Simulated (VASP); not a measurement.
A cell of CsI (CsCl type) near equilibrium:

```
CsI
1.0
    4.51645     0.00000     0.00000
    0.00000     4.51645     0.00000
    0.00000     0.00000     4.51645
Cs I
1 1
Direct
  0.00000   0.00000   0.00000
  0.50000   0.50000   0.50000
```

Calculation: PBEsol GGA, VASP's PBE PAW potentials (set 64) (plane waves; VASP 6.6.1).

Unless said otherwise, spin-orbit coupling is left out, though it shifts the bands of the heavy elements here.

```csv
run,ΔE (meV/atom),σxx,σyy,σzz,"largest shear component, with its sign (GPa)",largest force (eV/Å),gap (eV)
as it is,0.0,-0.03,-0.03,-0.03,0.00,0.000,3.81
after one change,2.0,0.01,0.00,0.01,0.00,0.080,3.81
```
Stress is in GPa, positive when the cell is compressed; gaps are those on the k-mesh, and 0.00 means metallic.

What was changed between the two runs?
A) isotropic strain of +3.0 %
B) isotropic strain of +2.0 %
C) atom 2 (I) moved by -0.100 Å along y
D) isotropic strain of +4.0 %

C, atom 2 (I) moved by -0.100 Å along y

The compound is CsI in the CsCl type structure.
